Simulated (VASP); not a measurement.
A convergence study with VASP on Sn (diamond): one setting is varied, all else stays as given below, so the limit is that of these other settings. Each run relaxes cell and ions from the cell shown.

```yaml
crystal:
  lattice:
    - [0.00000, 3.24450, 3.24450]
    - [3.24450, 0.00000, 3.24450]
    - [3.24450, 3.24450, 0.00000]
  atoms:
    - { symbol: Sn, position: [0.00000, 0.00000, 0.00000] }
    - { symbol: Sn, position: [0.25000, 0.25000, 0.25000] }
```

Level of theory: PBEsol GGA, VASP's PBE PAW potentials (set 64) (plane waves; VASP). The tightest run used: 550 eV cut-off, 11×11×11 Γ-centred mesh, Gaussian smearing of 0.050 eV, potentials Sn_d.

```json
[
 {"setting": "2×2×2 mesh", "relaxed volume (Å³/atom)": "42.682", "E (eV/atom)": "-3.3468", "irreducible k-points": "3"},
 {"setting": "3×3×3 mesh", "relaxed volume (Å³/atom)": "36.648", "E (eV/atom)": "-3.9497", "irreducible k-points": "4"},
 {"setting": "4×4×4 mesh", "relaxed volume (Å³/atom)": "35.439", "E (eV/atom)": "-4.1368", "irreducible k-points": "8"},
 {"setting": "5×5×5 mesh", "relaxed volume (Å³/atom)": "35.082", "E (eV/atom)": "-4.1928", "irreducible k-points": "10"}
]
```

### Question
These are the cheaper rows. Estimate the results at 11×11×11 mesh, and how far the last row shown lies from them.

### Answer

```
quantity                  tightest run  last row shown is off by
------------------------  ------------  ------------------------
relaxed volume (Å³/atom)        34.912                     0.169
E (eV/atom)                    -4.2319                    0.0390
```

Left out are rungs that failed or repeat a setting and relaxations that didn't move; long series are thinned to 24 rows.

The compound is Sn in the diamond structure, grey tin, stable below 13 °C.
